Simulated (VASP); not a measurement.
Consider the following.

```
CELL_PARAMETERS angstrom
      2.26660     1.30862     7.08014
     -2.26660     1.30862     7.08014
      0.00000    -2.61724     7.08014
ATOMIC_POSITIONS crystal
  Pb 0.00000 0.00000 0.00000
  I  0.24534 0.24534 0.24534
  I  0.75466 0.75466 0.75466
```

Level of theory: PBEsol GGA, VASP's PBE PAW potentials (set 64) (plane waves; VASP 6.6.1). Numerical set-up: 400 eV cut-off, 7×7×7 Γ-centred mesh, tetrahedra with Blöchl corrections, potentials Pb_d I.

Task: Predict the energy per atom (σ→0).

Result: 
- energy per atom (σ→0) = -300.2 kJ/mol-atom

Total energies compare only between runs with the same potentials, cut-off and functional.

The structure comes from a measured PbI2 entry (R-3m) of the Crystallography Open Database, whose conditions weren't checked. It was relaxed first.
